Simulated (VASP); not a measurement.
# AgPb2 (P1) in VASP: single point with PBE

Aim: the single point of AgPb2 with PBE.

All numbers are computed with VASP 6.6.1; they aren't measurements. Logs are shortened: lines on timing, memory, paths and dates and some standing lists are left out, and cuts for length are marked.

**1. The structure**

The typed cell holds 6 atoms: a = 5.883 Å, b = 5.887 Å, c = 5.887 Å, α = 104.46°, β = 120.00°, γ = 60.03°.

The cell was built by a generator and needn't be a form met in nature.

**2. Single point, PBE**

Contents of INCAR:

```
SYSTEM = AgPb2
ALGO = Fast
EDIFF = 1E-6
ENCUT = 520
GGA = PE
ISIF = 2
ISMEAR = -1
LASPH = .True.
LCHARG = .False.
LREAL = .False.
LWAVE = .False.
NBANDS = 48
NELM = 100
PREC = Accurate
SIGMA = 0.1
```

Contents of KPOINTS:

```
Automatic mesh
0
Gamma
  4 4 4
  0 0.5 0.5
```

Contents of POSCAR:

```
AgPb2
1.0
   -0.0010691300     -0.0007951700      5.8826318400
    3.6057008500     -3.6057572300      2.9411482800
    3.6060341500      3.6050213900     -2.9424587300
Ag Pb
2 4
Direct
    0.2507020000      0.9867130000      0.9926780000
    0.7675480000      0.0062270000      0.0102590000
    0.6560370000      0.5068750000      0.8065730000
    0.1509140000      0.1928430000      0.5115380000
    0.3474510000      0.4984710000      0.1855550000
    0.8612630000      0.7978380000      0.5132180000
```

Potentials or basis: VASP PAW PBE potentials, release 64 (Ag, Pb_d).

Launch:

```sh
> cat potpaw_PBE.64/Ag/POTCAR potpaw_PBE.64/Pb_d/POTCAR > POTCAR
> mpirun -np 1 vasp_std > vasp.out
```

OUTCAR:

```text
SYSTEM = AgPb2
   EDIFF = 1E-6
   ENCUT = 520
   GGA = PE
   ISIF = 2
   ISMEAR = -1
   LASPH = .True.
   LREAL = .False.
   NELM = 100
   PREC = Accurate

 ion  position               nearest neighbor table
   1  0.251  0.987  0.993-   2 2.84   6 2.99   4 3.03   3 3.03   5 3.04   2 3.05   3 3.15   5 3.17
                             6 3.20   4 3.22
   2  0.768  0.006  0.010-   1 2.84   4 3.03   1 3.05   5 3.08   5 3.08   6 3.08   3 3.10   3 3.14
                             4 3.16   6 3.18
   3  0.656  0.507  0.807-   1 3.03   2 3.10   2 3.14   1 3.15   5 3.17   5 3.51   5 3.53   4 3.60
                             6 3.61   6 3.63   4 3.74   4 3.81   6 3.90   6 3.91   4 3.94
   4  0.151  0.193  0.512-   1 3.03   2 3.03   6 3.09   2 3.16   1 3.22   6 3.51   3 3.60   6 3.62
                             5 3.66   3 3.74   5 3.77   5 3.78   3 3.81   5 3.91   3 3.94
   5  0.347  0.498  0.186-   1 3.04   2 3.08   2 3.08   3 3.17   1 3.17   3 3.51   3 3.53   4 3.66
                             6 3.71   6 3.71   6 3.75   4 3.77   4 3.78   4 3.91   6 3.94
   6  0.861  0.798  0.513-   1 2.99   2 3.08   4 3.09   2 3.18   1 3.20   4 3.51   3 3.61   4 3.62
                             3 3.63   5 3.71   5 3.71   5 3.75   3 3.90   3 3.91   5 3.94

  LATTYP: Found a triclinic cell.
 ALAT       =     5.8870811860
 B/A-ratio  =     1.7320390689
 C/A-ratio  =     0.9999306355
 COS(alpha) =     0.0000135479
 COS(beta)  =     0.2496228214
 COS(gamma) =     0.8662434907

  Lattice vectors:

 A1 = (  -3.6060341500,  -3.6050213900,   2.9424587300)
 A2 = (  -7.2109991700,  -7.2092476100,   0.0022856200)
 A3 = (   3.6057008500,  -3.6057572300,   2.9411482800)

Analysis of symmetry for initial positions (statically):
=====================================================================
 Subroutine PRICEL returns:
 Original cell was already a primitive cell.

 Routine SETGRP: Setting up the symmetry group for a
 triclinic supercell.

 Subroutine GETGRP returns: Found  1 space group operations
 (whereof  1 operations were pure point group operations)
 out of a pool of  2 trial point group operations.

The static configuration has the point symmetry C_1 .

Analysis of symmetry for dynamics (positions and initial velocities):
=====================================================================
 Subroutine PRICEL returns:
 Original cell was already a primitive cell.

 Routine SETGRP: Setting up the symmetry group for a
 triclinic supercell.

 Subroutine GETGRP returns: Found  1 space group operations
 (whereof  1 operations were pure point group operations)
 out of a pool of  2 trial point group operations.

The dynamic configuration has the point symmetry C_1 .

[... 114 lines left out ...]
   POTIM  = 0.5000    time-step for ionic-motion
   TEBEG  =    0.0;   TEEND  =   0.0 temperature during run
   PSTRESS=    0.0 pullay stress
   NELECT =      78.0000    total number of electrons
   NUPDOWN=      -1.0000    fix difference up-down
   EMIN   =  10.00;   EMAX   =-10.00  energy-range for DOS
   EFERMI =   0.00;   METHOD = LEGACY
   ISMEAR =    -1;   SIGMA  =   0.10  broadening in eV -4-tet -1-fermi 0-gaus
   EFERMI_NEDOS =   21; number of points for ismear=-14 and -15
   IALGO  =     68    algorithm
   IMIX   =      4    mixing-type and parameters
     AMIX     =   0.40;   BMIX     =  1.00
     AMIX_MAG =   1.60;   BMIX_MAG =  1.00
  volume/ion in A,a.u.               =      25.49       172.01
  Fermi-wavevector in a.u.,A,eV,Ry     =   1.307980  2.471724 23.277010  1.710812
  Thomas-Fermi vector in A             =   2.438678
   LORBIT       =      0    0 simple, 1 ext, 2 COOP (PROOUT), +10 PAW based schemes
   GGA     = PE    functional components
   LHFCALC =     F    Hartree Fock is set to
   AEXX    =    0.0000 exact exchange contribution
   IVDW    =     0    specifies the selected vdW correction
   LEPSILON=     F    determine dielectric tensor
   LRPA    =     F    only Hartree local field effects (RPA)
 non-spin polarized calculation
 RMM-DIIS sequential band-by-band and
  energy-cutoff  :      520.00
  volume of cell :      152.94
 maximum number of plane-waves:      4142
 NGX is ok and might be reduce to    48
   NGX = 21   NGY = 21   NGZ = 21

 number of electron      78.0000002 magnetization

 Free energy of the ion-electron system (eV)
  ---------------------------------------------------
  ext. energy  EPLUGINS =         0.00000000
  ---------------------------------------------------
  free energy    TOTEN  =       -19.38964597 eV

  energy without entropy =      -19.28890575  energy(sigma->0) =      -19.33927586

 E-fermi :   7.7413     XC(G=0): -10.7102

 val. band max:        7.7240619844   @ k =   0.5000   0.3750   0.1250
 cond. band min:       7.7463465105   @ k =   0.5000   0.1250   0.1250
 fundamental gap:      0.0222845261
 Fermi energy:         7.7413280066

 k-point     1 :       0.0000    0.1250    0.1250
  band No.  band energies     occupation
      1      -9.3805      2.00000
      2      -9.3250      2.00000
      3      -9.2991      2.00000
      4      -9.2866      2.00000
      5      -9.2635      2.00000
      6      -9.2550      2.00000
[... 1213 lines left out ...]
     47      12.2596      0.00000
     48      12.8102      0.00000

 [... further k-points ...]

------------------------ aborting loop because EDIFF is reached ----------------------------------------

  FORCE on cell =-STRESS in cart. coord.  units (eV):
  Direction    XX          YY          ZZ          XY          YZ          ZX
  --------------------------------------------------------------------------------------
  -------------------------------------------------------------------------------------
  Total        3.8494140      3.7315037      2.6246476     -0.2320446     -0.0471951      0.0367660
  in kB       40.3264075     39.0911801     27.4957717     -2.4308962     -0.4944151      0.3851606
  external PRESSURE =      35.6377864 kB  Pullay stress =       0.0000000 kB

 VOLUME and BASIS-vectors are now :
 -----------------------------------------------------------------------------
  energy-cutoff  :      520.00
  volume of cell :      152.94
      direct lattice vectors                 reciprocal lattice vectors
    -0.001069130 -0.000795170  5.882631840     0.000045047  0.138719573  0.170010699
     3.605700850 -3.605757230  2.941148280     0.138648739 -0.138682423  0.000006452
     3.606034150  3.605021390 -2.942458730     0.138677049  0.138710732  0.000043954

 POSITION                                       TOTAL-FORCE (eV/Angst)
 -----------------------------------------------------------------------------------
      7.13715      0.02058      1.45594         0.341244      0.061207      0.275988
      0.05863      0.01392      4.50333        -0.039348     -0.011015     -0.347085
      4.73547      1.07952      2.97671         0.108986      0.211419      0.012248
      2.53980      1.14864     -0.05023        -0.340645      0.268877      0.254002
      2.46608     -1.12871      2.96402        -0.184786      0.010205     -0.087903
      4.72653     -1.02733      5.90293         0.114548     -0.540693     -0.107251
 -----------------------------------------------------------------------------------
    total drift:                               -0.000168      0.000062     -0.000199

  FREE ENERGIE OF THE ION-ELECTRON SYSTEM (eV)
  ---------------------------------------------------
  free  energy   TOTEN  =       -19.3896459712 eV

  energy  without entropy=      -19.2889057517  energy(sigma->0) =      -19.33927586
```

It took 5.6 min on 1 thread of Intel Xeon Platinum 8259CL at 2.50GHz (Skylake/Cascade Lake), shared host; peak memory 0.43 GiB.

What came out:

```
Free energy            : -19.3896 eV
Pressure               : 3.6 GPa
Largest force          : 0.563 eV/Å
Band gap on the k mesh : none (metal or under the smearing width)
```

Forces in eV/Å, atoms in the order of the input:
```
Ag   0.341  0.061  0.276
Ag  -0.039 -0.011 -0.347
Pb   0.109  0.211  0.012
Pb  -0.341  0.269  0.254
Pb  -0.185  0.010 -0.088
Pb   0.115 -0.541 -0.107
```

The run has no spin-orbit coupling, so splittings on Pb are missing.
